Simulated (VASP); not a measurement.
Output of a VASP run:

File OSZICAR:
```
       N       E                     dE             d eps       ncg     rms          rms(c)
DAV:   1     0.131107518745E+03    0.13111E+03   -0.10150E+04   448   0.145E+03
DAV:   2    -0.142850655754E+02   -0.14539E+03   -0.14205E+03   466   0.379E+02
DAV:   3    -0.264863513502E+02   -0.12201E+02   -0.12143E+02   594   0.103E+02
DAV:   4    -0.266919741827E+02   -0.20562E+00   -0.20552E+00   496   0.148E+01
DAV:   5    -0.266965990599E+02   -0.46249E-02   -0.46245E-02   606   0.228E+00    0.545E+00
DAV:   6    -0.210762537341E+02    0.56203E+01   -0.43299E+00   448   0.193E+01    0.227E+00
DAV:   7    -0.213466442669E+02   -0.27039E+00   -0.11022E+00   448   0.108E+01    0.362E+00
DAV:   8    -0.212968608933E+02    0.49783E-01   -0.68857E-02   448   0.313E+00    0.277E+00
DAV:   9    -0.213465417212E+02   -0.49681E-01   -0.35130E-01   448   0.563E+00    0.157E+00
DAV:  10    -0.211986340045E+02    0.14791E+00   -0.50783E-01   448   0.680E+00    0.573E-01
DAV:  11    -0.211540565919E+02    0.44577E-01   -0.26263E-02   502   0.228E+00    0.520E-01
DAV:  12    -0.211487079940E+02    0.53486E-02   -0.11687E-03   538   0.463E-01    0.312E-01
DAV:  13    -0.211947691070E+02   -0.46061E-01   -0.24619E-02   448   0.206E+00    0.214E-01
DAV:  14    -0.211925775439E+02    0.21916E-02   -0.18701E-03   448   0.538E-01    0.587E-02
DAV:  15    -0.212123444738E+02   -0.19767E-01   -0.27561E-02   448   0.215E+00    0.160E-01
DAV:  16    -0.212127519586E+02   -0.40748E-03   -0.40077E-04   532   0.240E-01    0.980E-02
DAV:  17    -0.212135686926E+02   -0.81673E-03   -0.70371E-04   448   0.323E-01    0.990E-02
DAV:  18    -0.212136931750E+02   -0.12448E-03   -0.99219E-05   448   0.112E-01    0.521E-02
DAV:  19    -0.212137010814E+02   -0.79064E-05   -0.26295E-06   550   0.124E-02    0.491E-02
DAV:  20    -0.212137252793E+02   -0.24198E-04   -0.42567E-05   448   0.792E-02    0.241E-02
DAV:  21    -0.212137388099E+02   -0.13531E-04   -0.16897E-05   448   0.363E-02    0.172E-02
DAV:  22    -0.212137381458E+02    0.66413E-06   -0.34616E-06   454   0.158E-02    0.817E-03
DAV:  23    -0.212137386625E+02   -0.51676E-06   -0.69974E-07   448   0.100E-02    0.638E-03
DAV:  24    -0.212137380959E+02    0.56667E-06   -0.16430E-07   440   0.588E-03    0.680E-04
DAV:  25    -0.212137381618E+02   -0.65907E-07   -0.48647E-08   332   0.315E-03
   1 F= -.21213738E+02 E0= -.21213738E+02  d E =-.628086E-18
```

**OUTCAR**
```
------------------------ aborting loop because EDIFF is reached ----------------------------------------
  FORCE on cell =-STRESS in cart. coord.  units (eV):
  Direction    XX          YY          ZZ          XY          YZ          ZX
  --------------------------------------------------------------------------------------
  Total        0.8358491      0.8358491      0.8358491      0.0000000      0.0000000      0.0000000
  in kB       20.9887703     20.9887703     20.9887703      0.0000000      0.0000000      0.0000000
  external PRESSURE =      20.9887703 kB  Pullay stress =       0.0000000 kB
  volume of cell :       63.80
      direct lattice vectors                 reciprocal lattice vectors
     0.000000000  3.171566495  3.171566495    -0.157650802  0.157650802  0.157650802
     3.171566495  0.000000000  3.171566495     0.157650802 -0.157650802  0.157650802
     3.171566495  3.171566495  0.000000000     0.157650802  0.157650802 -0.157650802
 POSITION                                       TOTAL-FORCE (eV/Angst)
 -----------------------------------------------------------------------------------
      1.58578      1.58578      1.58578        -0.000000     -0.000000     -0.000000
      4.75735      4.75735      4.75735         0.000000      0.000000      0.000000
      0.00000      0.00000      0.00000         0.000000     -0.000000      0.000000
 -----------------------------------------------------------------------------------
    total drift:                                0.000000      0.000000      0.000000
  FREE ENERGIE OF THE ION-ELECTRON SYSTEM (eV)
  ---------------------------------------------------
  free  energy   TOTEN  =       -21.2137381618 eV

  energy  without entropy=      -21.2137381618  energy(sigma->0) =      -21.21373816
```
(Selected blocks of OUTCAR.)

**POSCAR**
```
Na2S
1
    0.0000000000     3.1715664946     3.1715664946
    3.1715664946     0.0000000000     3.1715664946
    3.1715664946     3.1715664946     0.0000000000
Na S
2 1
Direct
  0.2500000000   0.2500000000   0.2500000000
  0.7500000000   0.7500000000   0.7500000000
  0.0000000000   0.0000000000   0.0000000000
```

Question: Write an INCAR and KPOINTS that could have produced this output.

Answer: One answer among several that fit: the input of the run itself, MS2 meta-GGA, plane waves, VASP's PBE PAW potentials (set 64).

INCAR:
```
SYSTEM = Na2S
PREC = Accurate
ENCUT = 520
EDIFF = 1E-7
NELM = 100
ALGO = Normal
LREAL = .FALSE.
LASPH = .TRUE.
ISMEAR = 0
SIGMA = 0.05
METAGGA = MS2
LMIXTAU = .TRUE.
LWAVE = .FALSE.
LCHARG = .FALSE.
ISIF = 2
```

**KPOINTS**
```
K-points
0
Gamma
  6 6 6
0 0 0
```

POTCAR, in this order: Na_pv S (PBE.64 set). Program: vasp_std.

The compound is Na2S in the antifluorite structure. This cell is one point of a volume scan, at 0.94 of the reference volume.
